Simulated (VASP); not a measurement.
```
CELL_PARAMETERS angstrom
      5.40765     0.00000     0.00000
      2.70382     4.68316     0.00000
      0.00000     0.00000    20.71061
ATOMIC_POSITIONS crystal
  Rh 0.00000 0.00000 0.34011
  Rh 0.50000 0.00000 0.34011
  Rh 0.00000 0.50000 0.34011
  Rh 0.50000 0.50000 0.34011
  Rh 0.16667 0.16667 0.44670
  Rh 0.66667 0.16667 0.44670
  Rh 0.16667 0.66667 0.44670
  Rh 0.66667 0.66667 0.44670
  Rh 0.83333 0.33333 0.55330
  Rh 0.33333 0.33333 0.55330
  Rh 0.83333 0.83333 0.55330
  Rh 0.33333 0.83333 0.55330
  Rh 0.00000 0.00000 0.65989
  Rh 0.50000 0.00000 0.65989
  Rh 0.00000 0.50000 0.65989
  Rh 0.50000 0.50000 0.65989
  F  0.16667 0.16667 0.71791
```

Computed with PBE GGA, VASP's PBE PAW potentials (set 64) (plane waves; VASP). Numerical set-up: PREC = Normal, EDIFF = 1E-5, 400 eV cut-off, 6×6×1 Γ-centred mesh, first-order Methfessel-Paxton smearing of 0.10 eV, potentials Rh F.

At this cut-off the stress carries a Pulay error, which pulls relaxed volumes low.

### Question
The ions are relaxed. What does this cell relax into?

### Answer

```
CELL_PARAMETERS angstrom
      5.40765     0.00000     0.00000
      2.70382     4.68316     0.00000
      0.00000     0.00000    20.71061
ATOMIC_POSITIONS crystal
  Rh 0.99939 0.99939 0.34178
  Rh 0.50121 0.99939 0.34178
  Rh 0.99939 0.50121 0.34178
  Rh 0.50000 0.50000 0.34110
  Rh 0.16667 0.16667 0.44638
  Rh 0.66803 0.16394 0.44657
  Rh 0.16394 0.66803 0.44657
  Rh 0.66803 0.66803 0.44657
  Rh 0.83290 0.33355 0.55024
  Rh 0.33355 0.33355 0.55024
  Rh 0.83333 0.83333 0.55576
  Rh 0.33355 0.83290 0.55024
  Rh 0.99825 0.99825 0.65680
  Rh 0.50349 0.99825 0.65680
  Rh 0.99825 0.50349 0.65680
  Rh 0.50000 0.50000 0.65434
  F  0.16667 0.16667 0.73414
```

### Question
How much energy does the relaxation gain?

### Answer
The energy (σ→0) changes by -63.0 meV/atom, in 10 ionic steps.

```json
[
 {"step": "1", "E(σ→0) (eV)": "-113.1750", "max force (eV/Å)": "5.055", "pressure (GPa)": "-1.16", "volume (Å³)": "524.49"},
 {"step": "2", "E(σ→0) (eV)": "-113.8777", "max force (eV/Å)": "2.175", "pressure (GPa)": "-1.34", "volume (Å³)": "524.49"},
 {"step": "3", "E(σ→0) (eV)": "-114.0348", "max force (eV/Å)": "0.954", "pressure (GPa)": "-1.67", "volume (Å³)": "524.49"},
 {"step": "4", "E(σ→0) (eV)": "-114.1519", "max force (eV/Å)": "0.694", "pressure (GPa)": "-1.69", "volume (Å³)": "524.49"},
 {"step": "5", "E(σ→0) (eV)": "-114.2250", "max force (eV/Å)": "0.413", "pressure (GPa)": "-1.58", "volume (Å³)": "524.49"},
 {"step": "6", "E(σ→0) (eV)": "-114.2402", "max force (eV/Å)": "0.122", "pressure (GPa)": "-1.53", "volume (Å³)": "524.49"},
 {"step": "7", "E(σ→0) (eV)": "-114.2403", "max force (eV/Å)": "0.123", "pressure (GPa)": "-1.52", "volume (Å³)": "524.49"},
 {"step": "8", "E(σ→0) (eV)": "-114.2437", "max force (eV/Å)": "0.060", "pressure (GPa)": "-1.57", "volume (Å³)": "524.49"},
 {"step": "9", "E(σ→0) (eV)": "-114.2445", "max force (eV/Å)": "0.048", "pressure (GPa)": "-1.60", "volume (Å³)": "524.49"},
 {"step": "10", "E(σ→0) (eV)": "-114.2454", "max force (eV/Å)": "0.021", "pressure (GPa)": "-1.63", "volume (Å³)": "524.49"}
]
```

The cell is a thin slab with vacuum, built from Rh (fcc): (111) face, F adsorbed.
